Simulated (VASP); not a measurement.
# HoSi2Os2 (I4/mmm) in VASP: a series of runs

The runs below take HoSi2Os2 through single point, with LDA.

All numbers are computed with VASP 6.6.1; they aren't measurements. Logs are shortened: lines on timing, memory, paths and dates and some standing lists are left out, and cuts for length are marked.

## 1. The cell of the first run

It takes space group I4/mmm (No. 139, tetragonal). Conventional cell: a = 4.067 Å, b = 4.067 Å, c = 9.546 Å, α = 90.00°, β = 90.00°, γ = 90.00°. Ho (site symmetry 4/mmm) has 10 Si at 3.10 to 3.61 Å and 8 Os at 3.14 Å and 4 Ho at 4.07 Å within 4.1 Å. Si (site symmetry 4mm) has 1 Si at 2.32 Å and 4 Os at 2.37 Å and 4 Ho at 3.10 Å within 3.2 Å. Os (site symmetry -4m2) has 4 Si at 2.37 Å and 4 Os at 2.88 Å and 4 Ho at 3.14 Å within 3.2 Å.

## 2. Single point, LDA, collinear spin, ferromagnetic start

File INCAR:

```
SYSTEM = HoSi2Os2
  ALGO = Normal
  EDIFF = 1E-6
  ENCUT = 520
  GGA = CA
  ISIF = 2
  ISMEAR = -1
  ISPIN = 2
  LASPH = .True.
  LCHARG = .False.
  LMAXMIX = 6
  LORBIT = 11
  LREAL = .False.
  LWAVE = .False.
  MAGMOM = 3.7 0 0 0 0
  NBANDS = 34
  NELM = 150
  PREC = Accurate
  SIGMA = 0.1
```

File KPOINTS:

```
k-points
0
Gamma
  5 5 5
  0 0 0
```

File POSCAR:

```
HoSi2Os2
1.0
    0.0000000000      4.0670197700      0.0000000000
    4.0670197700      0.0000000000      0.0000000000
    2.0335098900      2.0335098900     -4.7731235800
Ho Si Os
1 2 2
Direct
    0.0000000000      0.0000000000      0.0000000000
    0.3783000000      0.3783000000      0.2434000000
    0.6217000000      0.6217000000      0.7566000000
    0.7500000000      0.2500000000      0.5000000000
    0.2500000000      0.7500000000      0.5000000000
```

Potentials or basis: VASP PAW PBE potentials, release 64 (Ho, Si, Os).

Run with:

```bash
> cat potpaw_PBE.64/Ho/POTCAR potpaw_PBE.64/Si/POTCAR potpaw_PBE.64/Os/POTCAR > POTCAR
> mpirun -np 1 vasp_std > vasp.out
```

OUTCAR:

```text
SYSTEM = HoSi2Os2
   EDIFF = 1E-6
   ENCUT = 520
   GGA = CA
   ISIF = 2
   ISMEAR = -1
   ISPIN = 2
   LASPH = .True.
   LORBIT = 11
   LREAL = .False.
   NELM = 150
   PREC = Accurate

 ion  position               nearest neighbor table
   1  0.000  0.000  0.000-   3 3.10   2 3.10   3 3.10   2 3.10   2 3.10   3 3.10   3 3.10   2 3.10
                             4 3.14   5 3.14   5 3.14   4 3.14   5 3.14   4 3.14   5 3.14   4 3.14
   2  0.378  0.378  0.243-   3 2.32   5 2.37   4 2.37   4 2.37   5 2.37   1 3.10   1 3.10   1 3.10
                             1 3.10
   3  0.622  0.622  0.757-   2 2.32   4 2.37   5 2.37   4 2.37   5 2.37   1 3.10   1 3.10   1 3.10
                             1 3.10
   4  0.750  0.250  0.500-   2 2.37   3 2.37   3 2.37   2 2.37   5 2.88   5 2.88   5 2.88   5 2.88
                             1 3.14   1 3.14   1 3.14   1 3.14
   5  0.250  0.750  0.500-   2 2.37   3 2.37   3 2.37   2 2.37   4 2.88   4 2.88   4 2.88   4 2.88
                             1 3.14   1 3.14   1 3.14   1 3.14

  LATTYP: Found a body centered tetragonal cell.
 ALAT       =     4.0670197700
 C/A-ratio  =     2.3472340190

  Lattice vectors:

 A1 = (  -2.0335098900,   2.0335098800,   4.7731235800)
 A2 = (   2.0335098800,  -2.0335098900,   4.7731235800)
 A3 = (   2.0335098900,   2.0335098900,  -4.7731235800)

Analysis of symmetry for initial positions (statically):
=====================================================================
 Subroutine PRICEL returns:
 Original cell was already a primitive cell.

 Routine SETGRP: Setting up the symmetry group for a
 body centered tetragonal supercell.

 Subroutine GETGRP returns: Found 16 space group operations
 (whereof 16 operations were pure point group operations)
 out of a pool of 16 trial point group operations.

The static configuration has the point symmetry D_4h.

Analysis of symmetry for dynamics (positions and initial velocities):
=====================================================================
 Subroutine PRICEL returns:
 Original cell was already a primitive cell.

 Routine SETGRP: Setting up the symmetry group for a
 body centered tetragonal supercell.

 Subroutine GETGRP returns: Found 16 space group operations
 (whereof 16 operations were pure point group operations)
 out of a pool of 16 trial point group operations.

The dynamic configuration has the point symmetry D_4h.

Analysis of structural, dynamic, and magnetic symmetry:
=====================================================================
 Subroutine PRICEL returns:
 Original cell was already a primitive cell.

 Routine SETGRP: Setting up the symmetry group for a
 body centered tetragonal supercell.

 Subroutine GETGRP returns: Found 16 space group operations
 (whereof 16 operations were pure point group operations)
 out of a pool of 16 trial point group operations.

The overall configuration has the point symmetry D_4h.

 Subroutine INISYM returns: Found 16 space group operations
 (whereof 16 operations are pure point group operations),
 and found     1 'primitive' translations

----------------------------------------------------------------------------------------

                                     Primitive cell

  volume of cell :      78.9506

  direct lattice vectors                    reciprocal lattice vectors
     0.000000000  4.067019770  0.000000000     0.000000000  0.245880290  0.104753207
     4.067019770  0.000000000  0.000000000     0.245880290  0.000000000  0.104753207
     2.033509890  2.033509890 -4.773123580     0.000000000  0.000000000 -0.209506413

  length of vectors
     4.067019770  4.067019770  5.572524891     0.267264572  0.267264572  0.209506413

  position of ions in fractional coordinates (direct lattice)
     0.000000000  0.000000000  0.000000000
     0.378300000  0.378300000  0.243400000
     0.621700000  0.621700000  0.756600000
     0.750000000  0.250000000  0.500000000
     0.250000000  0.750000000  0.500000000
[... 34 lines left out ...]

 Following reciprocal coordinates:
            Coordinates               Weight
  0.000000  0.000000  0.000000      1.000000
  0.200000  0.000000  0.000000      8.000000
  0.400000  0.000000  0.000000      8.000000
  0.200000  0.200000  0.000000      8.000000
  0.400000  0.200000  0.000000     16.000000
 -0.400000  0.200000 -0.000000     16.000000
[... 10 lines left out ...]
  0.000000  0.000000  0.400000      2.000000
 -0.200000  0.000000  0.400000      4.000000
   k-points           NKPTS =     18   k-points in BZ     NKDIM =     18   number of bands    NBANDS=     34
   number of dos      NEDOS =    301   number of ions     NIONS =      5
   total plane-waves  NPLWV =  37800
   dimension x,y,z NGX =    30 NGY =   30 NGZ =   42
   dimension x,y,z NGXF=    60 NGYF=   60 NGZF=   84
   ions per type =               1   2   2
   NGX,Y,Z   is equivalent  to a cutoff of  12.26, 12.26, 12.53 a.u.
   NGXF,Y,Z  is equivalent  to a cutoff of  24.53, 24.53, 25.06 a.u.
 SYSTEM =  HoSi2Os2
   PREC   = accura    normal or accurate (medium, high low for compatibility)
   ISTART =      0    job   : 0-new  1-cont  2-samecut
   ICHARG =      2    charge: 1-file 2-atom 10-const
   ISPIN  =      2    spin polarized calculation?
   LNONCOLLINEAR =      F non collinear calculations
   LSORBIT =      F    spin-orbit coupling
   LASPH  =      T    aspherical Exc in radial PAW
   ENCUT  =  520.0 eV  38.22 Ry    6.18 a.u.   7.56  7.56 10.36*2*pi/ulx,y,z
   NELM   =    150;   NELMIN=  2; NELMDL= -5     # of ELM steps
   EDIFF  = 0.1E-05   stopping-criterion for ELM
   LREAL  =      F    real-space projection
   EDIFFG = 0.1E-04   stopping-criterion for IOM
   NSW    =      0    number of steps for IOM
   IBRION =     -1    ionic relax: 0-MD 1-quasi-New 2-CG
   NFREE  =      0    steps in history (QN), initial steepest desc. (CG)
   ISIF   =      2    stress and relaxation
   ISYM   =      2    0-nonsym 1-usesym 2-fastsym
   POTIM  = 0.5000    time-step for ionic-motion
   TEBEG  =    0.0;   TEEND  =   0.0 temperature during run
   PSTRESS=    0.0 pullay stress
   NELECT =      45.0000    total number of electrons
   NUPDOWN=      -1.0000    fix difference up-down
   EMIN   =  10.00;   EMAX   =-10.00  energy-range for DOS
   EFERMI =   0.00;   METHOD = LEGACY
   ISMEAR =    -1;   SIGMA  =   0.10  broadening in eV -4-tet -1-fermi 0-gaus
   EFERMI_NEDOS =   21; number of points for ismear=-14 and -15
   IALGO  =     38    algorithm
   IMIX   =      4    mixing-type and parameters
     AMIX     =   0.40;   BMIX     =  1.00
     AMIX_MAG =   1.60;   BMIX_MAG =  1.00
  volume/ion in A,a.u.               =      15.79       106.56
  Fermi-wavevector in a.u.,A,eV,Ry     =   1.357356  2.565032 25.067600  1.842417
  Thomas-Fermi vector in A             =   2.484282
   LORBIT       =     11    0 simple, 1 ext, 2 COOP (PROOUT), +10 PAW based schemes
   GGA     = CA    functional components
   LHFCALC =     F    Hartree Fock is set to
   AEXX    =    0.0000 exact exchange contribution
   IVDW    =     0    specifies the selected vdW correction
   LEPSILON=     F    determine dielectric tensor
   LRPA    =     F    only Hartree local field effects (RPA)
 spin polarized calculation
  energy-cutoff  :      520.00
  volume of cell :       78.95
 maximum number of plane-waves:      2153
 NGX is ok and might be reduce to    30
   NGX = 15   NGY = 15   NGZ = 21

 number of electron      45.0000002 magnetization       3.7408010

 Free energy of the ion-electron system (eV)
  ---------------------------------------------------
  ext. energy  EPLUGINS =         0.00000000
  ---------------------------------------------------
  free energy    TOTEN  =       -47.39800864 eV

  energy without entropy =      -46.97424613  energy(sigma->0) =      -47.18612739

 E-fermi :   7.2186     XC(G=0): -12.4849

 val. band max:        7.2174281933   @ k =   0.4000   0.4000   0.2000
 cond. band min:       7.2230022615   @ k =   0.4000   0.0000   0.0000
 fundamental gap:      0.0055740682
 Fermi energy:         7.2185679138

 spin component 1

 k-point     1 :       0.0000    0.0000    0.0000
  band No.  band energies     occupation
      1     -40.2154      1.00000
      2     -15.3338      1.00000
      3     -15.3338      1.00000
      4     -15.3227      1.00000
      5      -4.2183      1.00000
      6      -0.6849      1.00000
[... 655 lines left out ...]
     33      13.7678      0.00000
     34      13.9383      0.00000
 Fermi energy:         7.2185679138

 spin component 2

 k-point     1 :       0.0000    0.0000    0.0000
  band No.  band energies     occupation
      1     -38.7712      1.00000
      2     -14.3168      1.00000
      3     -14.3168      1.00000
      4     -14.2912      1.00000
      5      -4.1954      1.00000
      6      -0.6634      1.00000
[... 655 lines left out ...]
     33      13.8851      0.00000
     34      14.0151      0.00000

------------------------ aborting loop because EDIFF is reached ----------------------------------------

  FORCE on cell =-STRESS in cart. coord.  units (eV):
  Direction    XX          YY          ZZ          XY          YZ          ZX
  --------------------------------------------------------------------------------------
  -------------------------------------------------------------------------------------
  Total        1.6263119      1.6263119      2.3656567      0.0000000     -0.0000000     -0.0000000
  in kB       33.0034378     33.0034378     48.0072749      0.0000000     -0.0000001     -0.0000001
  external PRESSURE =      38.0047168 kB  Pullay stress =       0.0000000 kB

 VOLUME and BASIS-vectors are now :
 -----------------------------------------------------------------------------
  energy-cutoff  :      520.00
  volume of cell :       78.95
      direct lattice vectors                 reciprocal lattice vectors
     0.000000000  4.067019770  0.000000000     0.000000000  0.245880290  0.104753207
     4.067019770  0.000000000  0.000000000     0.245880290  0.000000000  0.104753207
     2.033509890  2.033509890 -4.773123580     0.000000000  0.000000000 -0.209506413

 POSITION                                       TOTAL-FORCE (eV/Angst)
 -----------------------------------------------------------------------------------
      0.00000      0.00000      0.00000         0.000000     -0.000000     -0.000000
      2.03351      2.03351     -1.16178         0.000000      0.000000     -0.681362
      4.06702      4.06702     -3.61135        -0.000000     -0.000000      0.681362
      2.03351      4.06702     -2.38656         0.000000      0.000000     -0.000000
      4.06702      2.03351     -2.38656        -0.000000      0.000000     -0.000000
 -----------------------------------------------------------------------------------
    total drift:                                0.000000     -0.000000     -0.000000

  FREE ENERGIE OF THE ION-ELECTRON SYSTEM (eV)
  ---------------------------------------------------
  free  energy   TOTEN  =       -47.3980086446 eV

  energy  without entropy=      -46.9742461271  energy(sigma->0) =      -47.18612739

 total charge

# of ion       s       p       d       f       tot
--------------------------------------------------
    1        2.067   5.743   0.505  10.225  18.541
    2        0.744   0.994   0.000   0.000   1.738
    3        0.744   0.994   0.000   0.000   1.738
    4        0.636   0.681   6.317   0.000   7.634
    5        0.636   0.681   6.317   0.000   7.634
--------------------------------------------------
tot          4.827   9.094  13.140  10.225  37.286

 magnetization (x)

# of ion       s       p       d       f       tot
--------------------------------------------------
    1        0.002  -0.025   0.022   3.587   3.586
    2       -0.001  -0.000   0.000   0.000  -0.001
    3       -0.001  -0.000   0.000   0.000  -0.001
    4       -0.002  -0.002   0.061   0.000   0.058
    5       -0.002  -0.002   0.061   0.000   0.058
--------------------------------------------------
tot         -0.003  -0.030   0.144   3.587   3.699
```

It took 3.8 min on 1 thread of Intel Xeon 6975P-C (Granite Rapids), shared host; peak memory 0.24 GiB.

Results:

| Item | Value |
| --- | --- |
| Free energy | -47.3980 eV |
| Pressure | 3.8 GPa |
| Largest force | 0.681 eV/Å |
| Net moment | 3.74 μB per cell |
| Site moments | Ho +3.59; Si -0.00; Os +0.06 μB |
| Valence electrons inside the program's atomic spheres | Ho 18.54; Si 1.74; Os 7.63 |

Forces on the atoms (eV/Å):
```
Ho   0.000  0.000  0.000
Si   0.000  0.000 -0.681
Si   0.000  0.000  0.681
Os   0.000  0.000  0.000
Os   0.000  0.000  0.000
```

Caveat: the magnetic or orbital state may not be the lowest; the cell stands under pressure; the PAW data sets were made with another functional, which shifts forces and pressure a little; spin-orbit coupling is left out, which moves the levels of the heavy elements; semilocal functionals describe open f shells poorly, which spoils levels, moments and volumes. The state reached can hang on the start; a lower one may exist.

## 3. Single point, LDA, collinear spin, ferromagnetic start

File INCAR:

```
SYSTEM = HoSi2Os2
ALGO     = Normal         ! electronic algorithm
EDIFF    = 1E-6           ! SCF threshold, eV
ENCUT    = 520            ! plane-wave cutoff, eV
GGA      = CA             ! functional
ISIF     = 2              ! what is computed and relaxed
ISMEAR   = -1             ! smearing method
ISPIN    = 2              ! spin polarisation
LASPH    = .TRUE.         ! aspherical terms in the spheres
LCHARG   = .FALSE.        ! write CHGCAR
LMAXMIX  = 6              ! l up to which the mixer works
LORBIT   = 11             ! projections on sites
LREAL    = .FALSE.        ! projectors in reciprocal space
LWAVE    = .FALSE.        ! write WAVECAR
MAGMOM   = 3.7 3 2 2 1    ! initial moments
NBANDS   = 34             ! bands
NELM     = 150            ! most SCF steps
PREC     = Accurate       ! precision mode
SIGMA    = 0.1            ! smearing width, eV
```

File KPOINTS:

```
k-points
0
G
  5 5 5
  0 0 0
```

POSCAR is that of step 2.

Potentials or basis: VASP PAW PBE potentials, release 64 (Ho, Si, Os).

Run with:

```bash
> cat potpaw_PBE.64/Ho/POTCAR potpaw_PBE.64/Si/POTCAR potpaw_PBE.64/Os/POTCAR > POTCAR
> mpirun -np 1 vasp_std > vasp.out
```

Wall time 4.7 min (1 thread of Intel Xeon 6975P-C (Granite Rapids), shared host); peak memory 0.26 GiB.

Results (log left out):

| Quantity | Value |
| --- | --- |
| Free energy | -47.3980 eV |
| Pressure | 3.8 GPa |
| Largest force | 0.683 eV/Å |
| Net moment | 3.74 μB per cell |
| Site moments | Ho +3.59; Si -0.00; Os +0.06 μB |
| Valence electrons inside the program's atomic spheres | Ho 18.54; Si 1.74; Os 7.63 |

Forces in eV/Å, atoms in the order of the input:
```
Ho   0.000  0.000  0.000
Si   0.000  0.000 -0.683
Si   0.000  0.000  0.683
Os   0.000  0.000  0.000
Os   0.000  0.000  0.000
```

Stress tensor (GPa, compression positive):
```
3.29 0.00 0.00
0.00 3.29 0.00
0.00 0.00 4.88
```

Levels at points of the mesh, in eV from the Fermi level:
Spin up:
```
           k point  band 20  band 21  band 22  band 23  band 24  band 25  band 26  band 27  band 28  band 29
(0.00, 0.00, 0.00)    -1.68    -1.04    -0.85    -0.19    -0.19    -0.16     0.67     2.65     3.42     3.42
```
Spin down:
| k point | band 18 | band 19 | band 20 | band 21 | band 22 | band 23 |
| --- | --- | --- | --- | --- | --- | --- |
| (0.00, 0.00, 0.00) | -0.10 | -0.10 | -0.03 | 0.01 | 0.10 | 0.14 |

Caveat: the magnetic or orbital state may not be the lowest; the cell stands under pressure; the PAW data sets were made with another functional, which shifts forces and pressure a little; spin-orbit coupling is left out, which moves the levels of the heavy elements; semilocal functionals describe open f shells poorly, which spoils levels, moments and volumes. The state reached can hang on the start; a lower one may exist.
